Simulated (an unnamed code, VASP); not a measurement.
# ZrSnSe3 in two plane-wave programs, part 2 of 2

Aim: how closely do two programs agree when they are given the same cell, functional and k mesh? The cell is generated by rule, not measured, and may not be a known phase. The cell is taken from a series of runs on this material, whose earlier steps may have relaxed, scaled, displaced or heated it; both programs get it as it stands.

VASP 6.6.1 and the unnamed code.

So far: Starting point; VASP: relaxation of cell and atoms, LDA; the unnamed code: relaxation of cell and atoms, LDA.

### 4. Comparison

Known differences besides the potentials themselves: the data sets hold 74 valence electrons in the unnamed code (on its default PAW (the set named soft_2) files) and 44 in VASP; the cutoff is 420 eV in the unnamed code and 500 eV in VASP; VASP's log shows a relativistic correction to its local exchange, the unnamed code's none; the unnamed code adds a Pulay correction to the stress that steers its cell, VASP none. Total energies have different zeros and are not compared.

Both answers:

| quantity | unnamed code | VASP | difference |
| --- | --- | --- | --- |
| volume (Å³) | 133.09 | 133.33 | -0.18 % |
| edge a after relaxation, in the typed setting (Å) | 5.106 | 5.109 | -0.06 % |

### 5. VASP: zone-centre phonons, LDA

Second derivatives magnify differences that forces hide, and they need a tight electronic threshold.

Input file INCAR:

```
SYSTEM = ZrSnSe3
PREC = Accurate
ENCUT = 500
EDIFF = 1E-08
NELM = 120
ISMEAR = -1
SIGMA = 0.27211
LREAL = .FALSE.
ALGO = Normal
GGA = PW92
NBANDS = 28
LASPH = .TRUE.
LORBIT = 11
LWAVE = .FALSE.
LCHARG = .FALSE.
ISIF = 2
IBRION = 8
GGA_COMPAT = .FALSE.
KPAR = 2
```

Input file POSCAR:

```
ZrSnSe3
1.0
    5.1100401699      0.0000000000      0.0000000000
    0.0000000000      5.1100401699      0.0000000000
    0.0000000000      0.0000000000      5.1100401699
Sn Zr Se
1 1 3
Direct
    0.0000000000      0.0000000000      0.0000000000
    0.5000000000      0.5000000000      0.5000000000
    0.5000000000      0.5000000000      0.0000000000
    0.5000000000      0.0000000000      0.5000000000
    0.0000000000      0.5000000000      0.5000000000
```

Input file KPOINTS:

```
Automatic mesh
0
Gamma
6 6 6
0 0 0
```

PAW data sets: Sn_d, Zr_sv and Se (LDA family, release 64).

Launch:

```console
mpirun -np 2 vasp_std
```

Numbers of over 12 decimals in the logs are rounded to 6 here.

The program printed:

```text
[banner, memory and clock lines left out]
running    2 mpi-ranks, on    1 nodes
[...]
[... a notice as in an earlier step ...]

 LDA part: xc-table for (Slater(with rela. corr.)+PW92), standard interpolation
 POSCAR, INCAR and KPOINTS ok, starting setup
[...]
entering main loop
       N       E                     dE             d eps       ncg     rms          rms(c)
DAV:   1     0.422260391060E+03    0.42226E+03   -0.19911E+04  1128   0.160E+03
DAV:   2     0.235958881063E+02   -0.39866E+03   -0.38716E+03  1216   0.441E+02
DAV:   3    -0.278551629327E+02   -0.51451E+02   -0.48970E+02  1696   0.139E+02
DAV:   4    -0.314524889976E+02   -0.35973E+01   -0.35781E+01  1676   0.301E+01
[...]
DAV:  15    -0.292092483196E+02   -0.19631E-07   -0.19860E-07   868   0.645E-04    0.182E-04
DAV:  16    -0.292092483329E+02   -0.13366E-07   -0.13067E-07   716   0.391E-04    0.928E-05
DAV:  17    -0.292092483425E+02   -0.95656E-08   -0.96624E-08   716   0.213E-04
   1 F= -.29209248E+02 E0= -.28943177E+02  d E =-.532143E+00
[...]
RMM:  21    -0.900393716984E-01   -0.30859E-09    0.17909E-07  6142   0.201E-05    0.280E-06
RMM:  22    -0.900393730588E-01   -0.13604E-08    0.17832E-07  5774   0.186E-05    0.215E-06
RMM:  23    -0.900393731865E-01   -0.12775E-09    0.44912E-08  5301   0.177E-05    0.281E-06
 first order change of Fermi-energy  -0.97455E-05
 force on displaced ion       3 direction 1 :   1.002   0.000   0.000
 Linear response progress:
  Degree of freedom:   4/  4
       N       E                     dE             d eps       ncg     rms          rms(c)
RMM:   1    -0.102029282884E+00   -0.10203E+00    0.21895E-03  4725   0.110E+00
RMM:   2    -0.944833996061E-01    0.75459E-02   -0.16111E-02  4299   0.296E-01    0.115E-01
RMM:   3    -0.950212452802E-01   -0.53785E-03   -0.26534E-03  4315   0.140E-01    0.702E-02
RMM:   4    -0.954801665316E-01   -0.45892E-03   -0.74720E-04  4397   0.804E-02    0.184E-02
[...]
RMM:  23    -0.955965737895E-01   -0.52221E-07   -0.14158E-07  4489   0.295E-05    0.975E-06
RMM:  24    -0.955965946212E-01   -0.20832E-07   -0.17592E-07  4536   0.244E-05    0.822E-06
RMM:  25    -0.955966041497E-01   -0.95285E-08   -0.59785E-08  4332   0.215E-05    0.885E-06
 first order change of Fermi-energy  -0.16595E-03
 force on displaced ion       3 direction 3 :   0.000  -0.000 -13.775
 Linear response finished
```

Hardware: 2 MPI ranks of AMD EPYC 9R14 (Zen 4), shared host.

Parts of OUTCAR (step 5):

```text
  Total        0.1009159      0.1009159      0.1009159     -0.0000000     -0.0000000     -0.0000000
  in kB        1.2117057      1.2117057      1.2117057     -0.0000000     -0.0000000     -0.0000000
  external PRESSURE =       1.2117057 kB  Pullay stress =       0.0000000 kB

 POSITION                                       TOTAL-FORCE (eV/Angst)
 -----------------------------------------------------------------------------------
      0.00000      0.00000      0.00000         0.000000      0.000000      0.000000
      2.55502      2.55502      2.55502         0.000000      0.000000      0.000000
      2.55502      2.55502      0.00000         0.000000      0.000000      0.000000
      2.55502      0.00000      2.55502         0.000000      0.000000      0.000000
      0.00000      2.55502      2.55502         0.000000      0.000000      0.000000
 -----------------------------------------------------------------------------------
    total drift:                                0.000000      0.000000     -0.000000

[... 1 part as in an earlier step ...]

[... 1 further part left out ...]
```

### 6. The unnamed code: zone-centre phonons, LDA

The same cell, functional (in two slightly different forms), mesh and smearing now go to the unnamed code, which takes its cutoff from its data sets.

The cell is taken from a series of runs on this material, whose earlier steps may have relaxed, scaled, displaced or heated it; both programs get it as it stands.

Input file input.yaml:

```yaml
crystal:
  lattice:
    - [5.1100401699, 0.0, 0.0]
    - [0.0, 5.1100401699, 0.0]
    - [0.0, 0.0, 5.1100401699]
  atoms:
    - { symbol: Sn, position: [0.0, 0.0, 0.0] }
    - { symbol: Zr, position: [0.5, 0.5, 0.5] }
    - { symbol: Se, position: [0.5, 0.5, 0.0] }
    - { symbol: Se, position: [0.5, 0.0, 0.5] }
    - { symbol: Se, position: [0.0, 0.5, 0.5] }
kpoints:
  mp_grid: { grid: [6, 6, 6] }
hamiltonian:
  xc: lda
scf:
  occupations: { method: fermi_dirac, width: 0.27211 }
output:
  eigenvalues: true
phonons:
  method: dfpt
```

Launch:

```console
dft run input.yaml --threads 4 --pin off --max-ram 8192MiB --backend cpu --events-out ev --progress --plain --runs-dir out
```

The program printed:

```text
band count auto-derived: 48 (N_el = 74.0; filled up to band 37; 45 by the electrons, moments and atoms)
zone centre: on kpoints.mp_grid the ground state, and the responses unless they are solved on pairs of k-points, stand on 64 of the mesh's 216 k-points, reduced under 8 symmetry operations, with k and −k counted as one. Each operation leaves every solved displacement unchanged or reverses it
[...]
k mesh reduced under 8 symmetry operations, with k and −k counted as one. Each operation leaves every solved displacement unchanged or reverses it
  ASR residual: 3.565e-3 → 0.000e0 eV/Å²; symmetrization residual: 4.096e-5 eV/Å²
  ASR residual per site (eV/Å²): 6.70e-5 3.56e-3 2.01e-4 2.01e-4 2.01e-4
  Γ frequencies (cm⁻¹): -99.96 -99.96 -99.96 -68.44 -68.44 -68.44 -47.52 -47.52 -47.52 0.00 0.00 0.00 260.77 260.77 260.77
  non-analytic LO–TO correction: not included (Born effective charges unavailable; polar crystals: no LO–TO splitting at Γ)
[key lines of the parts left out:]
SCF converged after 9 iterations
Free energy (F): -26109.749482 eV
Fermi energy:    8.633416 eV
```

It took 63 s on 4 threads of Arm Neoverse V1, shared host; peak memory 1.7 GiB.

### 7. Differences

What differs besides the data sets and the points named for the pairs above, as far as they apply: the data sets hold 74 valence electrons in the unnamed code (on its default PAW (the set named soft_2) files) and 44 in VASP. Total energies have different zeros and are not compared.

Both answers:

| quantity | unnamed code | VASP | difference |
| --- | --- | --- | --- |
| optical mode 1 to 3 (imaginary, printed as negative) (cm⁻¹) | -100.0 | -99.4 | -0.5 |
| optical mode 4 to 6 (imaginary, printed as negative) (cm⁻¹) | -68.4 | -68.1 | -0.3 |
| optical mode 7 to 9 (imaginary, printed as negative) (cm⁻¹) | -47.5 | -45.7 | -1.9 |
| optical mode 10 to 12 (cm⁻¹) | 260.8 | 262.5 | -0.66 % |

Modes are paired by rising frequency, not by their patterns, so a pair may set unlike modes beside each other; they are those without the splitting of longitudinal modes.

### 8. Outcome

```yaml
difference_in_volume_relaxation_of_cell_and_atoms_lda: -0.18 %
r_m_s_difference_of_the_optical_zone_centre_modes_each_program_s_sorted_by_frequency_zone_centre_phonons_lda: 1.3 cm⁻¹
difference_in_optical_mode_10_to_12_zone_centre_phonons_lda: -0.7 %
```

In words: The difference in volume is -0.18 % (relaxation of cell and atoms, LDA), within the 1.2 % picked in this series as the mark of a large difference, as far as the stopping tolerances let one tell. The data sets hold unlike numbers of valence electrons (74 in the unnamed code and 44 in VASP), so part of the differences may come from the potentials. Among the rows given in per cent, the largest difference of the zone-centre phonons, LDA pair is in optical mode 10 to 12, -0.7 %. 1 further pair of this series is not shown here. How closely two codes agree says nothing of how well the functional describes the real material.

[Lines on the potential files, build, host, timing and source positions are cut from VASP's logs without a mark.]

[Logs are printed without paths, hosts, clocks, repeated set-up lines and the standing remarks that a program may print on its own settings, such as how far it seeks lower states.]

[Hosts, paths, dates, database ids (printed as entryN), source tags and the programs' standing remarks are cut or masked in the printed files.]

[VASP runs that did not converge can be left out without a line of their own.]
